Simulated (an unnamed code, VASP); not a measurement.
# Os (Os(10-10)) in two plane-wave programs, part 2 of 2

Wanted: the spread between two codes on one cell, functional and k mesh.

VASP 6.6.1 and the unnamed code.

So far: The starting structure; VASP: single point, PBEsol.

### Step 3. The unnamed code: single point, PBEsol

Level of this step: the unnamed code beside VASP: Kohn-Sham DFT, plane waves, PBEsol (unnamed code).

The unnamed code runs on its default PAW (the set named soft_2) files.

The same cell, functional, mesh and smearing now go to the unnamed code, which takes its cutoff from its data sets.

The input, input.yaml:

```yaml
crystal:
  lattice:
    - [2.7290302526, 0.0, 0.0]
    - [0.0, 4.3111701926, 0.0]
    - [0.0, 0.0, 27.6048508077]
  atoms:
    - { symbol: Os, position: [0.0, 0.0, 0.2760771123] }
    - { symbol: Os, position: [0.5, 0.0, 0.3569551777] }
    - { symbol: Os, position: [0.5, 0.5, 0.2998445347] }
    - { symbol: Os, position: [0.0, 0.0, 0.4432040641] }
    - { symbol: Os, position: [0.0, 0.5, 0.3854280561] }
    - { symbol: Os, position: [0.5, 0.0, 0.5282855215] }
    - { symbol: Os, position: [0.5, 0.5, 0.4717144785] }
    - { symbol: Os, position: [0.0, 0.0, 0.6145719439] }
    - { symbol: Os, position: [0.0, 0.5, 0.5567959359] }
    - { symbol: Os, position: [0.5, 0.0, 0.7001554653] }
    - { symbol: Os, position: [0.5, 0.5, 0.6430448223] }
    - { symbol: Os, position: [0.0, 0.5, 0.7239228877] }
hamiltonian:
  xc: pbesol
  pseudopotentials: { kind: paw }
kpoints:
  mp_grid: { grid: [11, 7, 1] }
scf:
  occupations: { method: methfessel_paxton, width: 0.15 }
  n_extra_bands: 7
efield:
  axis: 3
  dipole_correction: true
  ramp_width: 0.04
output:
  forces: true
  eigenvalues: true
  write_density: true
  write_potential: true
  elf: true
  volumetric_format: npy
```

Command:

```bash
$ dft run input.yaml --threads 4 --pin off --max-ram 9216MiB --backend cpu --events-out ev --progress --plain --runs-dir out
```

Numbers of over 12 decimals in the logs are rounded to 6 here.

Log:

```text
scf.n_extra_bands = 7 over 96 filled bands (N_el = 192.0): the run solves 103 bands
Engine: dft, aarch64-unknown-linux-gnu
Pseudopotentials: kind: paw
Pseudopotential: Os, paw, valence charge 16, recommended cutoff 420 eV (normal), Os.paw
Functional definition: PBEsol
  exchange = pbesol_x
  correlation = pbesol_c
Crystal: 12 atoms, lattice volume = 324.780 Å³
Basis set: ecut = 420 eV, 6431 PW (Γ), exchange–correlation on 40×60×384 points (8 copies of the dense FFT grid, shifted against one another)
Bands: 103, of which v1, the nominal top of the filled ones, is band 96 counted from 1 (95 counted from 0)
Symmetry: 4 space group operations
k-points: 24 of 77
Non-local potential: Os, projectors of the file, l = 0: 3, l = 1: 2, l = 2: 2, l = 3: 1
PAW form: soft (Blöchl's): semilocal exchange-correlation on the pseudo side does not see the compensation charge
PAW frozen core: Os, regenerated for the run's functional, and the local potential with it (the file was generated under x = pbe(κ = 0.804, μ = 0.219515), c = pbe(β = 0.066725))
PAW one-centre angular grid: Os, 590 points (default); XC on 64 Gauss nodes
Initial density: superposition of atomic densities (neutral atoms: chi_scale 0, normalization atom), corrected by the library's trained network
Initial wavefunctions: pseudopotential atomic-orbital guess
Functional: x = pbesol(κ = 0.804, μ = 0.123457), c = pbesol(β = 0.046)
SCF iter   1: F=—  HF=-135007.198915 eV  |F-HF|=—  |Δ(HF+E_count)|=         —  Δρ=1.50e-2  dr2=1.17e1  ethr=1.77e-3  p=0.000 e·Å  D=1.32e-13 V/Å  ΔV_dip=-0.00 eV  dr2_dipole=3.13e-9  V_vac-E_F(+/−)=5.29/5.29 eV  ⟨swp⟩=8.1  Hψ=12328  notcnv=0
efield: sawtooth ramp at fractional position 0.9800 (placed from the atoms, in the widest stretch of the axis that holds none; the zero of the levels goes with the place), width 0.0400; the density the first Hamiltonian is built on has a dipole p = 0.000 e·Å; the dipole correction subtracts the counter field D = 1.32e-13 V/Å, which shifts the + side's vacuum level by -0.00 eV against the − side's; the planar-averaged density in the ramp window peaks in size at 9.6e-5 e/Å³
preconditioner: auto → LDOS  [metal: Δε(μ)=0.015 eV  Ē_g=4.819 eV  σ=0.150 eV  W_gap=0.09  n_scr=72 (ndim 8)  ℏωp=20.2 eV  f_vac=0.440  D(μ)=12.46/eV (n_scr^D=82)  β→1.0]
SCF iter   2: F=—  HF=-135007.012435 eV  |F-HF|=—  |Δ(HF+E_count)|=   1.86e-1  S|Δr|=    0.00e0  Δρ=5.80e-3  dr2=1.53e-1  ethr=1.77e-3  p=0.000 e·Å  D=8.58e-7 V/Å  ΔV_dip=-0.00 eV  dr2_dipole=2.60e-7  V_vac-E_F(+/−)=5.31/5.31 eV  ⟨swp⟩=1.7  Hψ=3117  notcnv=0  defer=4
SCF iter   3: F=—  HF=-135007.001730 eV  |F-HF|=—  |Δ(HF+E_count)|=   1.07e-2  S|Δr|=    0.00e0  Δρ=2.60e-3  dr2=3.56e-2  ethr=7.98e-5  p=0.000 e·Å  D=1.24e-5 V/Å  ΔV_dip=-0.00 eV  dr2_dipole=3.11e-6  V_vac-E_F(+/−)=5.27/5.28 eV  ⟨swp⟩=2.5  Hψ=4530  notcnv=0  defer=4
SCF iter   4: F=—  HF=-135006.995353 eV  |F-HF|=—  |Δ(HF+E_count)|=   6.38e-3  S|Δr|=    0.00e0  Δρ=7.98e-4  dr2=4.94e-3  ethr=1.85e-5  p=0.000 e·Å  D=8.65e-6 V/Å  ΔV_dip=-0.00 eV  dr2_dipole=1.09e-6  V_vac-E_F(+/−)=5.26/5.26 eV  ⟨swp⟩=2.7  Hψ=4748  notcnv=0  defer=4
SCF iter   5: F=—  HF=-135006.994505 eV  |F-HF|=—  |Δ(HF+E_count)|=   8.48e-4  S|Δr|=    0.00e0  Δρ=3.30e-4  dr2=7.57e-4  ethr=2.57e-6  p=-0.000 e·Å  D=-6.80e-7 V/Å  ΔV_dip=0.00 eV  dr2_dipole=2.91e-9  V_vac-E_F(+/−)=5.25/5.25 eV  ⟨swp⟩=2.7  Hψ=4596  notcnv=0  defer=4
SCF iter   6: F=—  HF=-135006.994445 eV  |F-HF|=—  |Δ(HF+E_count)|=   5.95e-5  S|Δr|=    0.00e0  Δρ=1.23e-4  dr2=9.22e-5  ethr=3.94e-7  p=0.000 e·Å  D=5.64e-7 V/Å  ΔV_dip=-0.00 eV  dr2_dipole=3.01e-8  V_vac-E_F(+/−)=5.24/5.24 eV  ⟨swp⟩=2.2  Hψ=3684  notcnv=0  defer=4
SCF iter   7: F=—  HF=-135006.994395 eV  |F-HF|=—  |Δ(HF+E_count)|=   4.97e-5  S|Δr|=    0.00e0  Δρ=4.63e-5  dr2=1.55e-5  ethr=4.80e-8  p=-0.000 e·Å  D=-9.87e-7 V/Å  ΔV_dip=0.00 eV  dr2_dipole=3.88e-9  V_vac-E_F(+/−)=5.24/5.24 eV  ⟨swp⟩=3.0  Hψ=4572  notcnv=0  defer=1
SCF iter   8: F=—  HF=-135006.994394 eV  |F-HF|=—  |Δ(HF+E_count)|=   1.44e-6  S|Δr|=    0.00e0  Δρ=1.54e-5  dr2=2.19e-6  ethr=8.06e-9  p=-0.000 e·Å  D=-3.63e-7 V/Å  ΔV_dip=0.00 eV  dr2_dipole=7.04e-9  V_vac-E_F(+/−)=5.24/5.24 eV  ⟨swp⟩=2.7  Hψ=4254  notcnv=0  defer=1
SCF iter   9: F=—  HF=-135006.994395 eV  |F-HF|=—  |Δ(HF+E_count)|=   1.33e-6  S|Δr|=    0.00e0  Δρ=6.98e-6  dr2=3.67e-7  ethr=1.14e-9  p=-0.000 e·Å  D=-3.07e-7 V/Å  ΔV_dip=0.00 eV  dr2_dipole=3.65e-11  V_vac-E_F(+/−)=5.23/5.23 eV  ⟨swp⟩=2.6  Hψ=4076  notcnv=0  defer=1
SCF iter  10: F=-135006.994395 eV  HF=-135006.994395 eV  |F-HF|=5.79e-9  |Δ(HF+E_count)|=   4.02e-8  S|Δr|=    0.00e0  Δρ=2.54e-6  dr2=9.98e-8  ethr=5.21e-11  p=0.000 e·Å  D=1.26e-8 V/Å  ΔV_dip=-0.00 eV  dr2_dipole=1.78e-10  V_vac-E_F(+/−)=5.23/5.23 eV  ⟨swp⟩=15.3  Hψ=22650  notcnv=0
SCF 1 converged in 10 iterations: F = -135006.994395 eV  dr2 = 9.98e-8
  greatest PAW one-centre occupation: 1.000 electrons in one spin orbital (limit 2), on the Os atom at site 1 (counted from 0), in its partial waves of l = 0
WARN: The output density's exchange-correlation potential varies sharply where the density is thin. Do not read a vacuum level from v_tot or v_xc, or from such a field of the output density. On a cell that repeats whose density bears no net charge and no dipole along the vacuum's axis use v_es (v_loc + v_h of the components); under efield.dipole_correction with no amplitude use v_es + v_field, which holds any externa [...]
SCF converged after 10 iterations
Stability not checked: this state was not tested for a lower state beside it, because cold or Methfessel-Paxton smearing, or corrected tetrahedra, fill the levels in a way that the test cannot read (fill_not_monotonic; see scf.lower_state_search)
Free energy (F): -135006.994395 eV
Harris-Foulkes:  -135006.994395 eV  (|F-HF|=5.79e-9)
Internal energy: -135006.981576 eV  (E = F + TS)
E sigma→0 (E₀):  -135006.991190 eV
Entropy (-TS):   -0.012820 eV (-1.068 meV/atom)
Fermi energy:    10.895921 eV
Dipole field:    D = 0.000014 V/Å  (p = 0.000025 e·Å, saw-weighted, corrected)
Work function:   Φ+ = 5.2319 eV   Φ− = 5.2323 eV
Levels:          The Fermi level and band energies are counted from a zero that moves with the ramp; work functions are not
--- Per-component energies (eV) ---
  E_band       = -3674.228346
  E_kinetic    = 6742.374819
  E_local      = -325285.728715  (includes V_loc(G=0)·N_el)
  E_nonlocal   = 17.656444
  E_hartree    = 160397.835214
  E_xc         = -3178.110200
  E_vxc        = -3398.883575  (∫ρ·V_xc dr)
  E_paw        = -106559.501662  (= ΣΔE_a)
  E_vpaw       = -2545.205743  (= ΣTr[D̂ρ^β])
  E_aug_tail   = -0.000925  (compensation charges beyond the density's cutoff)
  E_efield     = 0.000000  (sawtooth field / dipole correction)
  E_vefield    = 0.000000  (∫n·V_field dr)
  E_ewald      = 132855.518253
  E_core_change = 2.975196  (= ΣΔE_core)
  E_smearing   = -0.012820  (= −TS)
  E_closure    = -0.000000  (closes the sum)
  Σ components = -135006.994395   (vs F -135006.994395, Δ=0.00e0)
--- Forces (eV/Å), atoms counted from 1 ---
  atom   1  Os     0.00000000     0.00000000    -0.02986695
  atom   2  Os     0.00000000     0.00000000     0.00954680
  atom   3  Os     0.00000000     0.00000000     0.04357493
  atom   4  Os     0.00000000     0.00000000    -0.01133022
  atom   5  Os     0.00000000     0.00000000     0.00417556
  atom   6  Os     0.00000000     0.00000000     0.00154243
  atom   7  Os     0.00000000     0.00000000    -0.00154424
  atom   8  Os     0.00000000     0.00000000    -0.00418601
  atom   9  Os     0.00000000     0.00000000     0.01134369
  atom  10  Os     0.00000000     0.00000000    -0.04356384
  atom  11  Os     0.00000000     0.00000000    -0.00957064
  atom  12  Os     0.00000000     0.00000000     0.02988236
  max |Σ_I F_I| component: 3.86e-6 eV/Å
--- Band table (eV; the first three rows and the last of 24) ---
  k-point 0: bands = [... 92 lower, 9.3579, 9.4768, 9.6010, 9.8579, 9.8730, 10.0575, 10.0637, 10.8922, ... 3 higher]
  k-point 1: bands = [... 92 lower, 9.6136, 9.6970, 9.8347, 10.0572, 10.2432, 10.5086, 10.5127, 10.8372, ... 3 higher]
  k-point 2: bands = [... 92 lower, 9.9782, 10.0825, 10.3290, 10.3690, 10.5093, 10.7150, 10.8101, 10.8997, ... 3 higher]
  k-point 23: bands = [... 92 lower, 10.8906, 11.1060, 11.2765, 11.3618, 11.7160, 12.0208, 12.5603, 12.5800, ... 3 higher]
```

It took 72 s on 4 threads of Arm Neoverse N1, shared host; peak memory 1.3 GiB.

The column dr2 measures how far the density is from self-consistency, as an energy; F and HF (Harris–Foulkes) agree once it is small.

### Step 4. Side by side

Known differences besides the PAW data sets themselves: the data sets hold 192 valence electrons in the unnamed code (default PAW (the set named soft_2) files) and 96 in VASP; the cutoff is 420 eV in the unnamed code and 320 eV in VASP (PREC = Normal); the unnamed code makes its cores anew for this functional, VASP keeps those of its PBE data sets. Total energies have different zeros and are not compared.

The two programs side by side:

```csv
quantity,unnamed code,VASP,difference
"work function, lower of the two faces (eV)",5.23,5.23,0.00
"work function, higher of the two faces (eV)",5.23,5.23,0.00
```

At this near-relaxed geometry the largest component of a force difference is 38 meV/Å.

### Step 5. Looking for the cause

The difference is large enough to ask for its cause, so further runs change the set-up of one program at a time, as the table lists.

```csv
run,r.m.s. force difference (meV/Å)
as above,12
"cores kept as stored, as VASP does, whose cores stay as stored",12
"unnamed code's larger PAW set (cutoff 700 eV), whose cores stay as stored",12
norm-conserving potentials (cutoff 1007 eV),12
```

Wall times of the further runs, in the table's order: the unnamed code 71 s, the unnamed code 2.1 min and the unnamed code 3.7 min, on 4 threads of Arm Neoverse N1, shared host.

### Step 6. Results

```
r.m.s. force difference (single point, PBEsol) : 12 meV/Å
```

The r.m.s. force difference is 12 meV/Å (single point, PBEsol), at about the 12 meV/Å picked in this series as the mark of a large difference. For single point, PBEsol: no further run halves the r.m.s. force difference; only the unnamed code's side was varied, and the unnamed code's runs with other potentials lie closer to each other than to VASP, which for this quantity points to VASP's side; this was not tested here. How closely two codes agree says nothing of how well the functional describes the real material.

[Lines on the potential files, build, host, timing and source positions are cut from VASP's logs without a mark.]

[Logs are printed without paths, hosts, clocks, repeated set-up lines and the standing remarks that a program may print on its own settings, such as how far it seeks lower states.]

[Hosts, paths, dates, database ids (printed as entryN), source tags and the programs' standing remarks are cut or masked in the printed files.]
